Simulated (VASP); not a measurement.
A convergence study with VASP on CaO (rock salt): one setting is varied, all else stays as given below, so the limit is that of these other settings. The cell's lengths are 1 % over those of the tabulated start and one atom is moved, so it is off equilibrium.

```
CaO
1.0
    0.00000     2.42905     2.42905
    2.42905     0.00000     2.42905
    2.42905     2.42905     0.00000
Ca O
1 1
Direct
  0.00000   0.00000   0.00000
  0.48753   0.51247   0.51247
```

Method: PBE GGA, VASP's PBE PAW potentials (set 64) (plane waves; VASP). The tightest run used: 1000 eV cut-off, 11×11×11 Γ-centred mesh, Gaussian smearing of 0.050 eV, potentials Ca_sv O.

Gaps are read on the run's mesh, which can miss a band edge.

Task: The settings run are ENCUT = 250; ENCUT = 300; ENCUT = 350; ENCUT = 400; ENCUT = 450; ENCUT = 500; ENCUT = 550; ENCUT = 600; ENCUT = 650; ENCUT = 700; ENCUT = 750; ENCUT = 800; ENCUT = 850; ENCUT = 1000. From which on does the stress (every component) stay within 0.5 GPa of the tightest run?

Result: From ENCUT = 500 on: it is off by 0.20 there and by no more than 0.5 in any finer run, while ENCUT = 450 is off by 0.94.
```
setting       E (eV/atom)  pressure (GPa)  gap on the mesh (eV)  plane waves  difference judged (GPa)
------------  -----------  --------------  --------------------  -----------  -----------------------
ENCUT = 250       -6.5903          -56.44                 3.821          271                    55.63
ENCUT = 300       -6.4747          -26.95                 3.758          346                    26.05
ENCUT = 350       -6.4288          -11.41                 3.704          440                    10.49
ENCUT = 400       -6.4101           -4.42                 3.706          534                     3.50
ENCUT = 450       -6.4017           -1.86                 3.694          632                     0.94
ENCUT = 500       -6.3999           -1.12                 3.692          745                     0.20
ENCUT = 550       -6.4002           -1.08                 3.692          869                     0.16
ENCUT = 600       -6.4011           -1.16                 3.693          969                     0.24
ENCUT = 650       -6.4017           -1.20                 3.694         1092                     0.28
ENCUT = 700       -6.4023           -1.17                 3.695         1243                     0.25
ENCUT = 750       -6.4026           -1.11                 3.695         1363                     0.18
ENCUT = 800       -6.4029           -1.03                 3.695         1485                     0.11
ENCUT = 850       -6.4029           -0.98                 3.695         1639                     0.06
ENCUT = 1000      -6.4029           -0.92                 3.695         2085                     0.00
```

Left out are rungs that failed or repeat a setting and relaxations that didn't move; long series are thinned to 24 rows.

The compound is CaO in the rock salt structure. The cell was not relaxed at this level, it is distorted from the ideal structure.
